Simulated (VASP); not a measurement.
Here is the system:

```
HgSe
1.0
    0.00000     3.09438     3.09438
    3.09438     0.00000     3.09438
    3.09438     3.09438     0.00000
Hg Se
1 1
Direct
  0.00000   0.00000   0.00000
  0.25000   0.25000   0.25000
```

Method: r2SCAN meta-GGA with spin-orbit coupling, VASP's PBE PAW potentials (set 64) (plane waves; VASP). Run with 400 eV cut-off, 9×9×9 Γ-centred mesh, Gaussian smearing of 0.050 eV, potentials Hg Se.

Give the energies of bands 9 to 22 at the high-symmetry points, in eV from the Fermi level.

```
band      Γ      X      U      L      W
----  -----  -----  -----  -----  -----
9     -6.06  -5.95  -5.97  -5.86  -6.04
10    -6.06  -5.95  -5.82  -5.86  -5.84
11    -6.06  -5.55  -5.57  -5.59  -5.64
12    -6.06  -5.55  -5.50  -5.59  -5.39
13    -0.79  -4.91  -5.17  -5.35  -5.17
14    -0.79  -4.91  -4.99  -5.35  -5.05
15    -0.22  -2.25  -2.86  -1.07  -2.74
16    -0.22  -2.25  -2.72  -1.07  -2.52
17     0.00  -2.23  -1.88  -0.90  -2.41
18     0.00  -2.23  -1.81  -0.90  -2.31
19     0.00   2.89   3.02   1.29   3.58
20     0.00   2.89   3.12   1.29   3.77
21     5.03   3.31   4.71   6.28   5.32
22     5.03   3.31   4.72   6.28   5.41
```

It has no gap at this level: it comes out as a metal or semimetal.

The compound is HgSe in the zinc blende structure. It was relaxed first, which changed the volume by +5 %.
